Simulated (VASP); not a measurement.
**Cobalt: the relaxed cell at several levels of theory**

How much does the relaxed cell of Cobalt depend on the functional? The starting structure is a measured crystal structure from the Crystallography Open Database.

Main program and level: VASP 6.6.1; Kohn-Sham DFT with plane waves and PAW; PBEsol, r2SCAN, PBE and LDA.

### Step 1. The starting structure

The structure is hexagonal, space group P6_3/mmc (No. 194). The conventional cell has a = 2.507 Å, b = 2.507 Å, c = 4.069 Å, α = 90.00°, β = 90.00°, γ = 120.00°. Nearest to Co lie 12 Co at 2.50 to 2.51 Å.

Coordinates:

```cif
data_structure
_symmetry_space_group_name_H-M 'P6_3/mmc'
_symmetry_Int_Tables_number 194
_cell_length_a 2.5071
_cell_length_b 2.5071
_cell_length_c 4.0686
_cell_angle_alpha 90.000
_cell_angle_beta 90.000
_cell_angle_gamma 120.000
_cell_volume 22.15
loop_
_atom_site_label
_atom_site_type_symbol
_atom_site_symmetry_multiplicity
_atom_site_Wyckoff_symbol
_atom_site_fract_x
_atom_site_fract_y
_atom_site_fract_z
_atom_site_occupancy
Co1 Co 2 c 0.66667 0.33333 0.75000 1
```

### Step 2. Relaxation with PBEsol

PBEsol restores the gradient expansion of exchange and is tuned for the cells of solids. This run starts from the cell of an earlier relaxation, which isn't shown; the restart sets up the plane waves anew.

Contents of INCAR:

```
SYSTEM = Co
PREC = Accurate
ENCUT = 520
EDIFF = 1E-07
NELM = 100
ISMEAR = 1
SIGMA = 0.15
LREAL = .FALSE.
ALGO = Normal
GGA = PS
NBANDS = 19
ISPIN = 2
MAGMOM = 2 2
LASPH = .TRUE.
LMAXMIX = 4
LORBIT = 11
LWAVE = .FALSE.
LCHARG = .FALSE.
KPAR = 4
IBRION = 2
NSW = 50
ISIF = 3
EDIFFG = -0.005
```

Contents of POSCAR:

```
Co
1.0
    2.4545241693      0.0000000000      0.0000000000
   -1.2272620847      2.1256802848      0.0000000000
    0.0000000000      0.0000000000      3.9615603228
Co
2
Direct
    0.6666666667      0.3333333333      0.7500000000
    0.3333333333      0.6666666667      0.2500000000
```

Contents of KPOINTS:

```
Automatic mesh
0
Gamma
22 22 12
0 0 0
```

The projector-augmented-wave data sets are Co (PBE family, release 64).

On the command line:

```bash
$ mpirun -np 4 vasp_std
```

The log of the run:

```text
[banner, memory and clock lines left out]
running    4 mpi-ranks, on    1 nodes
 distrk:  each k-point on    1 cores,    4 groups
 distr:  one band on    1 cores,    1 groups

 POSCAR found type information on POSCAR Co
 POSCAR found :  1 types and       2 ions
|                                                                             |
|               ----> ADVICE to this user running VASP <----                  |
|                                                                             |
|     You enforced a specific xc type in the INCAR file but a different       |
|     [... a line on the potential file left out ...]
|     I HOPE YOU KNOW WHAT YOU ARE DOING!                                     |
|                                                                             |

 LDA part: xc-table for (Slater+PW92), standard interpolation
 POSCAR, INCAR and KPOINTS ok, starting setup
 FFT: planning ... GRIDC
 FFT: planning ... GRID_SOFT
 FFT: planning ... GRID
 WAVECAR not read
 entering main loop
       N       E                     dE             d eps       ncg     rms          rms(c)
DAV:   1     0.814190879591E+02    0.81419E+02   -0.83259E+03 29163   0.132E+03
DAV:   2    -0.138603825899E+02   -0.95279E+02   -0.85966E+02 27910   0.223E+02
DAV:   3    -0.178608984675E+02   -0.40005E+01   -0.38505E+01 30553   0.564E+01
DAV:   4    -0.179217045928E+02   -0.60806E-01   -0.60762E-01 34347   0.604E+00
DAV:   5    -0.179233286337E+02   -0.16240E-02   -0.16239E-02 31805   0.922E-01    0.167E+01
DAV:   6    -0.158965266942E+02    0.20268E+01   -0.87150E+00 30378   0.619E+01    0.653E+00
DAV:   7    -0.155170799140E+02    0.37945E+00   -0.12726E+00 32691   0.216E+01    0.393E+00
DAV:   8    -0.154911378713E+02    0.25942E-01   -0.15146E-02 40023   0.128E+00    0.181E+00
DAV:   9    -0.154743958946E+02    0.16742E-01   -0.26863E-03 45242   0.977E-01    0.480E-01
DAV:  10    -0.154736709922E+02    0.72490E-03   -0.49707E-04 35969   0.268E-01    0.147E-01
DAV:  11    -0.154735673408E+02    0.10365E-03   -0.51849E-05 41578   0.111E-01    0.282E-02
DAV:  12    -0.154735634263E+02    0.39145E-05   -0.47580E-06 31435   0.195E-02    0.169E-02
DAV:  13    -0.154735628154E+02    0.61089E-06   -0.18269E-06 41365   0.159E-02    0.638E-03
DAV:  14    -0.154735624365E+02    0.37893E-06   -0.17062E-07 28644   0.379E-03    0.151E-03
DAV:  15    -0.154735621962E+02    0.24032E-06   -0.86769E-09 15380   0.139E-03    0.110E-03
DAV:  16    -0.154735622599E+02   -0.63715E-07   -0.24461E-09 14945   0.722E-04
   1 F= -.15473562E+02 E0= -.15473587E+02  d E =-.154736E+02  mag=     3.1464
 curvature:   0.00 expect dE= 0.000E+00 dE for cont linesearch  0.000E+00
 trial: gam= 0.00000 g(F)=  0.382E-49 g(S)=  0.315E-05 ort = 0.000E+00 (trialstep = 0.100E+01)
 search vector abs. value=  0.315E-05
 reached required accuracy - stopping structural energy minimisation
```

It took 39 s on 4 MPI ranks of Intel Xeon 6975P-C (Granite Rapids), shared host; peak memory 1.1 GiB; 2.5 min of CPU time.

The logs omit lines about the potential files and the build; timing stands in the text.

Parts of OUTCAR (step 2):

```text
ion  position               nearest neighbor table
   1  0.667  0.333  0.750-   2 2.44   2 2.44   2 2.44   2 2.44   2 2.44   2 2.44
   2  0.333  0.667  0.250-   1 2.44   1 2.44   1 2.44   1 2.44   1 2.44   1 2.44

  LATTYP: Found a hexagonal cell.
 ALAT       =     2.4545241693
 C/A-ratio  =     1.6139830165

 Subroutine GETGRP returns: Found 24 space group operations
 (whereof 12 operations were pure point group operations)

The static configuration has the point symmetry D_3d.
 The point group associated with its full space group is D_6h.

 Found    364 irreducible k-points:

   k-points           NKPTS =    364   k-points in BZ     NKDIM =    364   number of bands    NBANDS=     19

   dimension x,y,z NGX =    18 NGY =   18 NGZ =   30
   dimension x,y,z NGXF=    36 NGYF=   36 NGZF=   60

   ENCUT  =  520.0 eV  38.22 Ry    6.18 a.u.   4.56  4.56  7.37*2*pi/ulx,y,z

   NELECT =      18.0000    total number of electrons

 k-points in reciprocal lattice and weights: Automatic mesh
   0.00000000  0.00000000  0.00000000       0.000
   0.04545455 -0.00000000  0.00000000       0.001
   0.09090909 -0.00000000  0.00000000       0.001
   0.13636364 -0.00000000  0.00000000       0.001
   0.18181818 -0.00000000  0.00000000       0.001
   0.22727273 -0.00000000  0.00000000       0.001
   0.27272727 -0.00000000  0.00000000       0.001
   0.31818182 -0.00000000  0.00000000       0.001
   0.36363636 -0.00000000  0.00000000       0.001
[...]
0.36363636  0.27272727  0.50000000       0.001
   0.31818182  0.31818182  0.50000000       0.001

 average (electrostatic) potential at core
       1 -77.5031       2 -77.5031

 E-fermi :  10.7621

 spin component 1
 k-point     1 :       0.0000    0.0000    0.0000
  band No.  band energies     occupation
    ...
      8       8.8518      1.00000
      9       8.8518      1.00000
     10      10.0534      1.00000
     11      10.0534      1.00000
     12      10.6342      1.00230
     13      17.5828      0.00000
     14      33.0778      0.00000
     15      36.1035      0.00000
     16      36.1035      0.00000
     17      36.3394      0.00000
    ...

 k-point     2 :       0.0455   -0.0000    0.0000
  band No.  band energies     occupation
    ...
      7       8.5116      1.00000
      8       8.8132      1.00000
      9       8.8278      1.00000
     10       9.6047      1.00000
     11      10.0640      1.00000
     12      11.1705     -0.00040
     13      17.5937      0.00000
     14      32.6171      0.00000
     15      34.6166      0.00000
     16      35.0761      0.00000
    ...

 k-point     3 :       0.0909   -0.0000    0.0000
  band No.  band energies     occupation
    ...
      7       8.6073      1.00000
      8       8.6350      1.00000
      9       8.7606      1.00000
     10       9.1169      1.00000
     11      10.0924      1.00000
     12      11.9844     -0.00000
     13      17.6283      0.00000
     14      31.0602      0.00000
     15      33.6571      0.00000
     16      33.6610      0.00000
    ...

 k-point     4 :       0.1364   -0.0000    0.0000
  band No.  band energies     occupation
    ...
      7       8.5429      1.00000
      8       8.6614      1.00000
      9       8.7606      1.00000
     10       8.8897      1.00000
     11      10.1307      1.00000
     12      12.8787     -0.00000
     13      17.6922      0.00000
     14      28.9941      0.00000
     15      32.2896      0.00000
     16      33.1218      0.00000
    ...

 k-point     5 :       0.1818   -0.0000    0.0000
  band No.  band energies     occupation
    ...
      7       8.6859      1.00000
      8       8.7325      1.00000
      9       8.7613      1.00000
     10       8.9622      1.00000
     11      10.1711      1.00000
     12      13.8359      0.00000
     13      17.7928      0.00000
     14      26.8686      0.00000
     15      31.0017      0.00000
     16      32.6279      0.00000
    ...

 k-point     6 :       0.2273   -0.0000    0.0000
  band No.  band energies     occupation
    ...
      7       8.6457      1.00000
      8       8.9587      1.00000
      9       8.9768      1.00000
     10       9.1993      1.00000
     11      10.2084      1.00000
     12      14.8492      0.00000
     13      17.9329      0.00000
     14      24.8044      0.00000
     15      29.8156      0.00000
     16      32.0155      0.00000
    ...

  Total        0.0070326      0.0070326      0.0056221     -0.0000000     -0.0000000      0.0000000
  in kB        0.5451232      0.5451232      0.4357936     -0.0000000     -0.0000000      0.0000000
  external PRESSURE =       0.5086800 kB  Pullay stress =       0.0000000 kB

  energy-cutoff  :      520.00
  volume of cell :       20.67
      direct lattice vectors                 reciprocal lattice vectors
     2.454524169  0.000000000  0.000000000     0.407410940  0.235218816  0.000000000
    -1.227262085  2.125680285  0.000000000     0.000000000  0.470437632  0.000000000
     0.000000000  0.000000000  3.961560323     0.000000000  0.000000000  0.252425791

 POSITION                                       TOTAL-FORCE (eV/Angst)
 -----------------------------------------------------------------------------------
      1.22726      0.70856      2.97117        -0.000000      0.000000      0.000000
     -0.00000      1.41712      0.99039         0.000000     -0.000000      0.000000
 -----------------------------------------------------------------------------------
    total drift:                                0.000000     -0.000000     -0.000000

  FREE ENERGIE OF THE ION-ELECTRON SYSTEM (eV)
  ---------------------------------------------------
  free  energy   TOTEN  =       -15.4735622599 eV

  energy  without entropy=      -15.4736376664  energy(sigma->0) =      -15.47358740

 reached required accuracy - stopping structural energy minimisation

 total charge
# of ion       s       p       d       tot
------------------------------------------
    1        0.510   0.568   7.293   8.371
    2        0.510   0.568   7.293   8.371
--------------------------------------------------
tot          1.020   1.136  14.586  16.742

 magnetization (x)
# of ion       s       p       d       tot
------------------------------------------
    1       -0.015  -0.052   1.646   1.580
    2       -0.015  -0.052   1.646   1.580
--------------------------------------------------
tot         -0.030  -0.103   3.292   3.159

[... 6 further parts left out ...]
```

CONTCAR:

```
Co
   1.00000000000000
     2.4545241692999999    0.0000000000000000    0.0000000000000000
    -1.2272620847000000    2.1256802848000000    0.0000000000000000
     0.0000000000000000    0.0000000000000000    3.9615603228000000
  Co
     2
Direct
     0.6666666667000030    0.3333333332999970    0.7500000000000000
     0.3333333332999970    0.6666666667000030    0.2500000000000000
```

The PAW data sets were made with PBE, which is usual practice but a small mismatch for other functionals. The run keeps the 24 symmetry operations of its start, so it cannot find a distortion of lower symmetry.

With PBEsol the relaxed cell holds 10.335 Å³ an atom, -6.67 % against the measured cell, with a = 2.455 Å and c = 3.962 Å.

### Step 3. Relaxation with r2SCAN

r2SCAN adds the kinetic-energy density, costs more than a GGA and is run with LASPH. This run starts from the cell of an earlier relaxation, which isn't shown; the restart sets up the plane waves anew.

INCAR, as its differences from that of step 2:

```diff
@@ -9,3 +9,4 @@
 ALGO = Normal
-GGA = PS
+METAGGA = R2SCAN
+LASPH = .TRUE.
 NBANDS = 19
@@ -13,3 +14,2 @@
 MAGMOM = 2 2
-LASPH = .TRUE.
 LMAXMIX = 4
```

Contents of POSCAR:

```
Co
1.0
    2.4729017849      0.0000000000      0.0000000000
   -1.2364508925      2.1415957668      0.0000000000
    0.0000000000      0.0000000000      4.0152317826
Co
2
Direct
    0.6666666667      0.3333333333      0.7500000000
    0.3333333333      0.6666666667      0.2500000000
```

KPOINTS is that of step 2.

On the command line:

```bash
$ mpirun -np 4 vasp_std
```

The log of the run:

```text
[banner, memory and clock lines left out]
running    4 mpi-ranks, on    1 nodes
[...]
[... a notice as in an earlier step ...]

 LDA part: xc-table for (None), standard interpolation
 POSCAR, INCAR and KPOINTS ok, starting setup
[...]
entering main loop
       N       E                     dE             d eps       ncg     rms          rms(c)
DAV:   1     0.717108971857E+02    0.71711E+02   -0.86515E+03 29120   0.136E+03
DAV:   2    -0.269500537614E+02   -0.98661E+02   -0.89341E+02 27919   0.229E+02
DAV:   3    -0.313529048540E+02   -0.44029E+01   -0.42571E+01 30516   0.605E+01
DAV:   4    -0.314245911812E+02   -0.71686E-01   -0.71637E-01 35749   0.652E+00
[...]
DAV:  14    -0.264125047277E+02   -0.28228E-05   -0.44115E-06 29286   0.186E-02    0.493E-03
DAV:  15    -0.264125040081E+02    0.71965E-06   -0.17304E-07 30992   0.405E-03    0.154E-03
DAV:  16    -0.264125040454E+02   -0.37269E-07   -0.91134E-08 20084   0.397E-03
   1 F= -.26412504E+02 E0= -.26412631E+02  d E =-.264125E+02  mag=     3.5080
[...]
reached required accuracy - stopping structural energy minimisation
```

It took 2.2 min on 4 MPI ranks; peak memory 1.1 GiB; 8.8 min of CPU time.

OUTCAR, selected parts (step 3):

```text
  Total       -0.0000079     -0.0000079     -0.0050030      0.0000000     -0.0000000      0.0000000
  in kB       -0.0005919     -0.0005919     -0.3769485      0.0000000     -0.0000000      0.0000000
  external PRESSURE =      -0.1260441 kB  Pullay stress =       0.0000000 kB

 POSITION                                       TOTAL-FORCE (eV/Angst)
 -----------------------------------------------------------------------------------
      1.23645      0.71387      3.01142         0.000000     -0.000000      0.000000
     -0.00000      1.42773      1.00381        -0.000000      0.000000      0.000000
 -----------------------------------------------------------------------------------
    total drift:                               -0.000000     -0.000000     -0.000000

  FREE ENERGIE OF THE ION-ELECTRON SYSTEM (eV)
  ---------------------------------------------------
  free  energy   TOTEN  =       -26.4125040454 eV

  energy  without entropy=      -26.4128852599  energy(sigma->0) =      -26.41263112

 magnetization (x)
# of ion       s       p       d       tot
------------------------------------------
    1       -0.012  -0.085   1.911   1.814
    2       -0.012  -0.085   1.911   1.814
--------------------------------------------------
tot         -0.023  -0.170   3.821   3.628

[... 2 parts as in an earlier step ...]

[... 2 further parts left out ...]
[key lines of the parts left out:]
E-fermi :  10.6043
```

With r2SCAN the relaxed cell holds 10.632 Å³ an atom, -3.99 % against the measured cell, with a = 2.473 Å and c = 4.015 Å. That is +2.88 % from PBEsol.

### Step 4. Relaxation with PBE

PBE, the usual starting point, adds the gradient of the density. This run starts from the cell of an earlier relaxation, which isn't shown; the restart sets up the plane waves anew.

INCAR, as its differences from that of step 3:

```diff
@@ -9,4 +9,3 @@
 ALGO = Normal
-METAGGA = R2SCAN
-LASPH = .TRUE.
+GGA = PE
 NBANDS = 19
@@ -14,2 +13,3 @@
 MAGMOM = 2 2
+LASPH = .TRUE.
 LMAXMIX = 4
```

Contents of POSCAR:

```
Co
1.0
    2.4917732807      0.0000000000      0.0000000000
   -1.2458866403      2.1579389615      0.0000000000
    0.0000000000      0.0000000000      4.0241709308
Co
2
Direct
    0.6666666667      0.3333333333      0.7500000000
    0.3333333333      0.6666666667      0.2500000000
```

KPOINTS is that of step 3.

On the command line:

```bash
$ mpirun -np 4 vasp_std
```

The log of the run:

```text
[banner, memory and clock lines left out]
running    4 mpi-ranks, on    1 nodes
[...]
LDA part: xc-table for (Slater+PW92), standard interpolation
 POSCAR, INCAR and KPOINTS ok, starting setup
[...]
entering main loop
       N       E                     dE             d eps       ncg     rms          rms(c)
DAV:   1     0.833390087331E+02    0.83339E+02   -0.83467E+03 28992   0.130E+03
DAV:   2    -0.121691190581E+02   -0.95508E+02   -0.86283E+02 27898   0.221E+02
DAV:   3    -0.160753791596E+02   -0.39063E+01   -0.37628E+01 30861   0.559E+01
DAV:   4    -0.161347687596E+02   -0.59390E-01   -0.59349E-01 34180   0.594E+00
[...]
DAV:  12    -0.140720587023E+02   -0.39159E-06   -0.37124E-06 31374   0.224E-02    0.167E-02
DAV:  13    -0.140720582252E+02    0.47710E-06   -0.14479E-06 41861   0.145E-02    0.335E-03
DAV:  14    -0.140720582059E+02    0.19286E-07   -0.25667E-07 29563   0.475E-03
   1 F= -.14072058E+02 E0= -.14072267E+02  d E =-.140721E+02  mag=     3.2055
[...]
reached required accuracy - stopping structural energy minimisation
```

It took 53 s on 4 MPI ranks; peak memory 1.2 GiB; 2.5 min of CPU time.

[end of part 1 of 2]

[Lines on the potential files, build, host, timing and source positions are cut from VASP's logs without a mark.]

[Logs are printed without paths, hosts, clocks, repeated set-up lines and the standing remarks that a program may print on its own settings, such as how far it seeks lower states.]

[Hosts, paths, dates, database ids (printed as entryN), source tags and the programs' standing remarks are cut or masked in the printed files.]
